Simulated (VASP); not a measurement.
Computed with HSE06 screened hybrid, VASP's PBE PAW potentials (set 64) (plane waves; VASP 6.6.1).

VASP input:

File POSCAR:
```
Ga32P31
11.0671090
  1.0000000188   0.0000000000   0.0000000000
  0.0000000000   1.0000000188   0.0000000000
  0.0000000000   0.0000000000   1.0000000188
Ga P
32 31
Direct
  0.5012679224   0.0002799871   0.0038232348
  0.7497361294   0.2478318905   0.9990170388
  0.7485625744   0.0043412492   0.2518334933
  0.9984923718   0.9994535007   0.9999112724
  0.2494796556   0.2498506904   0.9998267282
  0.5004384450   0.5022687785   0.0000570257
  0.7486964881   0.7491397879   0.0039220264
  0.2530977221   0.0000829799   0.2503966743
  0.5079658822   0.2715039250   0.2588257383
  0.7430775207   0.4758611187   0.2612858271
  0.5010566473   0.0043340765   0.4986806158
  0.7382154062   0.2772301865   0.4900941968
  0.7484070234   0.0006575003   0.7465503715
  0.0004814370   0.4997608944   0.0011251051
  0.2508932477   0.7493819833   0.0004886045
  0.0001355362   0.2472786938   0.2495878982
  0.2500168442   0.5016637526   0.2506024523
  0.5020319248   0.7449014513   0.2514272919
  0.9959635226   0.0010531487   0.4984324652
  0.2488186108   0.2475932048   0.4997891404
  0.5125785707   0.4754508784   0.4930196608
  0.7490725483   0.7467524766   0.4989432084
  0.2499340139   0.9990996417   0.7490537557
  0.4994076289   0.2468341105   0.7510624613
  0.7507090141   0.5030135602   0.7516943035
  0.9972190058   0.7499395573   0.2511259167
  0.0013053165   0.5033875121   0.5003862282
  0.2545857387   0.7487756301   0.4975696198
  0.9987003134   0.2503670434   0.7485969603
  0.2514712738   0.4995432319   0.7489391226
  0.5011904927   0.7496988978   0.7467713397
  0.0002093629   0.7502108618   0.7494053673
  0.6228693712   0.1301534875   0.1288174867
  0.8773310864   0.3703143401   0.1222507913
  0.8694343104   0.1319602908   0.3776512276
  0.1260852491   0.1229449871   0.1248188762
  0.3724054330   0.3786804921   0.1223087615
  0.6283380066   0.6181522536   0.1300576627
  0.8726503616   0.8773115670   0.1272575252
  0.3779361721   0.1296402582   0.3726797864
  0.8719352249   0.6207625597   0.3734908131
  0.6268940918   0.1309960209   0.6204612058
  0.8767335972   0.3805846513   0.6267334062
  0.8741458311   0.1236121923   0.8727533783
  0.1240053323   0.6262796025   0.1260745328
  0.3772607424   0.8717571626   0.1269996217
  0.1244101956   0.3747214187   0.3749069684
  0.3810699984   0.6174796921   0.3776993959
  0.6247533356   0.8749206154   0.3749947962
  0.1228935138   0.1232528777   0.6243361227
  0.3731665158   0.3697235907   0.6266840062
  0.6239009108   0.6203496549   0.6217890647
  0.8733250848   0.8729806909   0.6232301054
  0.3746895293   0.1224271170   0.8769061776
  0.6246155903   0.3749671723   0.8746935715
  0.8753761877   0.6269405292   0.8774484742
  0.1252150496   0.8751768664   0.3746937598
  0.1278368055   0.6269230665   0.6243135452
  0.3769289351   0.8770007009   0.6225747537
  0.1247748379   0.3751187862   0.8740009492
  0.3759922636   0.6261116155   0.8733516772
  0.6249055174   0.8748209028   0.8752421774
  0.1251317274   0.8744376354   0.8753992335
```

**KPOINTS**
```
Automatic mesh
0
Gamma
1 1 1
0 0 0
```

**INCAR**
```
SYSTEM = Ga32P31
PREC = Normal
ENCUT = 400
EDIFF = 1E-5
NELM = 50
ALGO = Normal
LREAL = Auto
LASPH = .TRUE.
ISMEAR = 0
SIGMA = 0.05
GGA = PE
LMAXMIX = 4
LWAVE = .FALSE.
LCHARG = .FALSE.
NELMIN = 4
ISYM = 0
ISPIN = 2
NUPDOWN = 3
MAGMOM = 63*0.0476
LORBIT = 10
HFSCREEN = 0.2
AEXX = 0.25
LHFCALC = .TRUE.
PRECFOCK = Fast
ISIF = 0
```

POTCAR, in this order: Ga P (PBE.64 set). Program: vasp_gam. Read from the step before: WAVECAR.

The resulting files:

File OSZICAR:
```
       N       E                     dE             d eps       ncg     rms          rms(c)
DAV:   1    -0.330411396186E+03   -0.33041E+03   -0.16782E+01   632   0.108E+01    0.105E+01
DAV:   2    -0.330548656290E+03   -0.13726E+00   -0.55128E-01   692   0.125E+00    0.695E+00
DAV:   3    -0.330530750598E+03    0.17906E-01   -0.35882E-02   708   0.338E-01    0.403E+00
DAV:   4    -0.330530540499E+03    0.21010E-03   -0.19770E-02   716   0.263E-01    0.226E+00
DAV:   5    -0.330526110476E+03    0.44300E-02   -0.86747E-03   720   0.170E-01    0.124E+00
DAV:   6    -0.330524205873E+03    0.19046E-02   -0.19619E-03   736   0.830E-02    0.687E-01
DAV:   7    -0.330523517230E+03    0.68864E-03   -0.41362E-04   720   0.394E-02    0.378E-01
DAV:   8    -0.330523289163E+03    0.22807E-03   -0.14982E-04   730   0.232E-02    0.203E-01
DAV:   9    -0.330523220313E+03    0.68849E-04   -0.54477E-05   588   0.133E-02    0.109E-01
DAV:  10    -0.330523201832E+03    0.18482E-04   -0.26753E-05   396   0.864E-03    0.585E-02
DAV:  11    -0.330523199050E+03    0.27819E-05   -0.18869E-05   380   0.602E-03
   1 F= -.33052320E+03 E0= -.33052311E+03  d E =-.184512E-03  mag=     3.0000
```

File OUTCAR:
```
------------------------ aborting loop because EDIFF is reached ----------------------------------------
  volume of cell :     1355.51
      direct lattice vectors                 reciprocal lattice vectors
    11.067109208  0.000000000  0.000000000     0.090357832  0.000000000  0.000000000
     0.000000000 11.067109208  0.000000000     0.000000000  0.090357832  0.000000000
     0.000000000  0.000000000 11.067109208     0.000000000  0.000000000  0.090357832
  FREE ENERGIE OF THE ION-ELECTRON SYSTEM (eV)
  ---------------------------------------------------
  free  energy   TOTEN  =      -330.5231990497 eV

  energy  without entropy=     -330.5230145373  energy(sigma->0) =     -330.52310679

  exchange ACFDT corr.  =         0.00000000  see jH, gK, PRB 81, 115126

 total charge

# of ion       s       p       d       tot
------------------------------------------
    1        1.084   1.252   0.163   2.498
    2        1.078   1.279   0.168   2.525
    3        1.078   1.275   0.167   2.519
    4        1.078   1.267   0.165   2.509
    5        1.082   1.268   0.166   2.516
    6        1.079   1.277   0.167   2.523
    7        1.083   1.249   0.162   2.494
    8        1.084   1.253   0.163   2.500
    9        1.161   0.988   0.109   2.257
   10        1.152   0.979   0.109   2.240
   11        1.078   1.275   0.167   2.519
   12        1.138   0.968   0.110   2.216
   13        1.083   1.248   0.162   2.493
   14        1.081   1.270   0.167   2.518
   15        1.078   1.270   0.165   2.513
   16        1.078   1.279   0.168   2.525
   17        1.079   1.277   0.167   2.523
   18        1.078   1.272   0.167   2.516
   19        1.083   1.244   0.161   2.488
   20        1.078   1.280   0.168   2.527
   21        1.142   0.981   0.111   2.233
   22        1.078   1.276   0.168   2.522
   23        1.077   1.266   0.165   2.508
   24        1.079   1.279   0.168   2.525
   25        1.079   1.280   0.168   2.527
   26        1.083   1.256   0.163   2.502
   27        1.079   1.281   0.168   2.528
   28        1.083   1.246   0.161   2.491
   29        1.082   1.266   0.166   2.513
   30        1.081   1.268   0.167   2.516
   31        1.083   1.254   0.163   2.500
   32        1.077   1.267   0.165   2.509
   33        1.017   1.505   0.000   2.522
   34        1.012   1.527   0.000   2.539
   35        1.018   1.499   0.000   2.517
   36        1.010   1.526   0.000   2.537
   37        1.015   1.519   0.000   2.533
   38        1.018   1.501   0.000   2.518
   39        1.010   1.525   0.000   2.535
   40        1.017   1.506   0.000   2.522
   41        1.017   1.505   0.000   2.522
   42        1.017   1.501   0.000   2.518
   43        1.014   1.520   0.000   2.534
   44        1.010   1.527   0.000   2.537
   45        1.010   1.527   0.000   2.537
   46        1.011   1.524   0.000   2.535
   47        1.010   1.520   0.000   2.530
   48        1.018   1.499   0.000   2.517
   49        1.010   1.522   0.000   2.532
   50        1.010   1.527   0.000   2.537
   51        1.012   1.527   0.000   2.538
   52        1.017   1.506   0.000   2.522
   53        1.011   1.525   0.000   2.535
   54        1.010   1.526   0.000   2.536
   55        1.010   1.519   0.000   2.530
   56        1.010   1.526   0.000   2.537
   57        1.020   1.504   0.000   2.524
   58        1.010   1.527   0.000   2.537
   59        1.010   1.525   0.000   2.536
   60        1.017   1.519   0.000   2.536
   61        1.010   1.527   0.000   2.537
   62        1.019   1.505   0.000   2.524
   63        1.009   1.527   0.000   2.536
--------------------------------------------------
tot         66.245  86.429   5.071 157.744

 magnetization (x)

# of ion       s       p       d       tot
------------------------------------------
    1        0.001   0.008   0.005   0.014
    2       -0.002   0.003   0.004   0.004
    3       -0.002   0.002   0.005   0.004
    4       -0.002   0.002   0.003   0.003
    5       -0.002   0.011   0.006   0.015
    6       -0.003   0.004   0.005   0.006
    7        0.000   0.005   0.004   0.010
    8        0.001   0.009   0.005   0.015
    9        0.121   0.102   0.005   0.227
   10        0.114   0.092   0.005   0.212
   11       -0.002   0.002   0.005   0.005
   12        0.078   0.060   0.008   0.146
   13       -0.000   0.007   0.004   0.011
   14       -0.002   0.008   0.004   0.010
   15       -0.002   0.001   0.003   0.003
   16       -0.002   0.002   0.004   0.004
   17       -0.003   0.004   0.005   0.006
   18       -0.003   0.003   0.005   0.005
   19       -0.000   0.006   0.004   0.010
   20       -0.002   0.003   0.004   0.004
   21        0.095   0.078   0.006   0.180
   22       -0.003   0.003   0.005   0.006
...
```
(Selected blocks of OUTCAR.)

OUTCAR:
```
 val. band max:        3.6228603022   @ k =   0.0000   0.0000   0.0000

 cond. band min:       2.4701662121   @ k =   0.0000   0.0000   0.0000


 Fermi energy:         3.8522235363

 spin component 1

 k-point     1 :       0.0000    0.0000    0.0000
  band No.  band energies     occupation
      1     -11.0096      1.00000
      2     -10.0350      1.00000
      3     -10.0295      1.00000
      4     -10.0186      1.00000
      5     -10.0091      1.00000
      6     -10.0040      1.00000
      7      -9.8796      1.00000
      8      -9.2568      1.00000
      9      -9.2421      1.00000
     10      -9.2306      1.00000
     11      -9.2243      1.00000
     12      -9.2205      1.00000
     13      -9.2192      1.00000
     14      -9.2027      1.00000
     15      -9.1960      1.00000
     16      -9.1816      1.00000
     17      -9.1731      1.00000
     18      -9.1698      1.00000
     19      -9.1443      1.00000
     20      -9.0479      1.00000
     21      -9.0078      1.00000
     22      -9.0059      1.00000
     23      -8.5226      1.00000
     24      -8.1844      1.00000
     25      -8.1780      1.00000
     26      -8.1698      1.00000
     27      -8.1091      1.00000
     28      -8.0897      1.00000
     29      -8.0839      1.00000
     30      -8.0805      1.00000
     31      -8.0727      1.00000
     32      -4.7334      1.00000
     33      -4.7315      1.00000
     34      -4.7302      1.00000
     35      -4.6660      1.00000
     36      -4.5803      1.00000
     37      -4.5671      1.00000
     38      -4.5556      1.00000
     39      -4.5295      1.00000
     40      -4.5243      1.00000
     41      -4.5180      1.00000
     42      -4.3413      1.00000
     43      -4.3369      1.00000
     44      -4.3219      1.00000
     45      -4.2861      1.00000
     46      -3.3946      1.00000
     47      -3.3921      1.00000
     48      -3.3779      1.00000
     49      -3.3652      1.00000
...
```

The supercell is sampled at Γ alone, which is coarse: total energies, pressure and levels can be off, energies of defects by several tenths of an eV.

The cell is a supercell with a defect, built from GaP (zinc blende): vac_P, a neutral phosphorus vacancy. NUPDOWN holds the total moment at 3 μB, a high-spin state and not the ground state: the highest filled spin-up level (3.62 eV) lies above the lowest empty spin-down level (2.47 eV), so the two band edges printed don't give a gap. The cell's shape comes from a PBE relaxation.
